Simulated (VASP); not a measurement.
Level of theory: PBE GGA, VASP's PBE PAW potentials (set 64) (plane waves; VASP).

The input files of a VASP run:

**INCAR**
```
! general
SYSTEM =TiN
PREC   =Accurate
ENCUT  =600
LREAL  =.FALSE.
LASPH  =.TRUE.

! electronic loop
EDIFF  =1E-7
NELM   =100
ALGO   =Normal
LMAXMIX=4

! smearing
ISMEAR =1
SIGMA  =0.1

! functional
GGA    =PE

! ions
IBRION =2
NSW    =40
ISIF   =3
EDIFFG =-0.01
PSTRESS=50

! output
LWAVE  =.FALSE.
LCHARG =.FALSE.
```

### POSCAR
```
TiN
1
   -0.0000000000     2.1120278171     2.1120278171
    2.1120278171    -0.0000000000     2.1120278171
    2.1120278171     2.1120278171     0.0000000000
Ti N
1 1
Direct
  0.0000000000   0.0000000000   0.0000000000
  0.5000000000   0.5000000000   0.5000000000
```

KPOINTS:
```
Automatic mesh
0
G
 14 14 14
```

POTCAR, in this order: Ti_sv N (PBE.64 set). Program: vasp_std.

What does the run give for the energy per atom (σ→0), pressure, band gap (on the k-mesh)?

| Quantity | Result |
|---|---|
| energy per atom (σ→0) | -9.815 eV/atom |
| band gap (on the k-mesh) | none (metal, semimetal or under 0.01 eV) |
| pressure | 5.00 GPa |

File OSZICAR:
```
...
DAV:   9    -0.196364182009E+02    0.55112E-01   -0.14080E-01  2736   0.597E+00    0.120E+00
DAV:  10    -0.196314617399E+02    0.49565E-02   -0.75353E-02  2736   0.418E+00    0.531E-01
DAV:  11    -0.196300120576E+02    0.14497E-02   -0.63967E-03  2824   0.124E+00    0.149E-01
DAV:  12    -0.196298840030E+02    0.12805E-03   -0.94589E-04  3424   0.471E-01    0.348E-02
DAV:  13    -0.196298857839E+02   -0.17809E-05   -0.72795E-05  3120   0.115E-01    0.125E-02
DAV:  14    -0.196298855921E+02    0.19185E-06   -0.60057E-06  2812   0.317E-02    0.285E-03
DAV:  15    -0.196298856711E+02   -0.79075E-07   -0.38841E-07  2720   0.779E-03
   1 F= -.19041871E+02 E0= -.19041745E+02  d E =-.190419E+02
```

The compound is TiN in the rock salt structure. It was relaxed first under an external pressure of 5 GPa. With PSTRESS set, F and E0 in the last line of OSZICAR include the pressure-volume term (they are enthalpies), while the energy in the table leaves it out. The electron count is odd and the run is not spin-polarised, which forces a metal.
